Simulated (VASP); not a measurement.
Crystal: Cd2CuO3.

```
Cd Cu O
1.0
     3.81210    0.00000    0.00000
    -1.90605    3.30137    0.00000
     0.00000    0.00000    7.22066
Cd Cu O
2 1 3
Direct
  0.00000 0.00000 0.67759
  0.00000 0.00000 0.32241
  0.00000 0.00000 0.00000
  0.50000 0.00000 0.50000
  0.00000 0.50000 0.50000
  0.50000 0.50000 0.50000
```

The cell was built by a generator and needn't be a form met in nature.

| Quantity | Value |
| --- | --- |
| Program | VASP 6.6.1 |
| Task | relaxation of cell and atoms |
| Functional | PBE |
| Potentials or basis | VASP PAW PBE potentials, release 64 (Cd, Cu, O) |
| Cutoff | 520 eV |
| k mesh | 4 × 4 × 2 |
| Occupations | gaussian, width 0.15 eV |
| Spin | no spin polarisation |

At the start: pressure 30.2 GPa; volume 15.15 Å³/atom.

**Question.** How do energy, volume and symmetry change on relaxing?

**Answer.** Over 10 steps the energy falls by 336.8 meV/atom and the volume is 19.21 Å³/atom (+26.8 %); space group P6/mmm (No. 191, to 0.05 Å).

Step by step:
| step | energy change (eV) | largest force (eV/Å) | pressure (GPa) | volume (Å³) |
| --- | --- | --- | --- | --- |
| 1 | 0.0000 | 3.0574 | 30.18 | 90.87 |
| 2 | -1.3218 | 1.0755 | -8.82 | 133.76 |
| 3 | 55.9880 | 1.6585 | 1.47 | 114.12 |
| 4 | 0.9008 | 0.6016 | 2.10 | 119.65 |
| 5 | 4.4211 | 0.2615 | -1.03 | 119.64 |
| 6 | -1.9551 | 0.3136 | -2.10 | 118.66 |
| 7 | -2.0158 | 0.0156 | -1.02 | 116.40 |
| 8 | -2.0190 | 0.1274 | -0.60 | 115.82 |
| 9 | -2.0192 | 0.1703 | -0.19 | 115.79 |
| 10 | -2.0211 | 0.0752 | -0.13 | 115.24 |

Final structure:
```cif
data_structure
_symmetry_space_group_name_H-M 'P 1'
_symmetry_Int_Tables_number 1
_cell_length_a 4.0782
_cell_length_b 4.0782
_cell_length_c 8.0004
_cell_angle_alpha 90.000
_cell_angle_beta 90.000
_cell_angle_gamma 120.000
_cell_volume 115.24
loop_
_atom_site_label
_atom_site_type_symbol
_atom_site_fract_x
_atom_site_fract_y
_atom_site_fract_z
_atom_site_occupancy
Cd1 Cd 0.00000 0.00000 0.68737 1
Cd2 Cd 0.00000 0.00000 0.31263 1
Cu1 Cu 0.00000 0.00000 0.00000 1
O1 O 0.50000 0.00000 0.50000 1
O2 O 0.00000 0.50000 0.50000 1
O3 O 0.50000 0.50000 0.50000 1
```

Caveat: the k mesh is coarse (spacing up to 0.48 Å⁻¹), so the values aren't converged; the volume moved by over 15 % at a fixed basis, so the end points are rough; an odd number of electrons without spin polarisation forces a metal; a magnetic or distorted state may lie lower; the run has no spin polarisation; the relaxation stopped at a loose force limit of 0.08 eV/Å, so its end isn't a converged minimum.

Run time: the PBE cell relaxation behind this (6 atoms in its input) took 2.4 min on one MPI rank of Intel Xeon Platinum 8488C (Sapphire Rapids). Launch command: `mpirun -np 1 vasp_std > vasp.out`. The host was shared, so the time is rough.
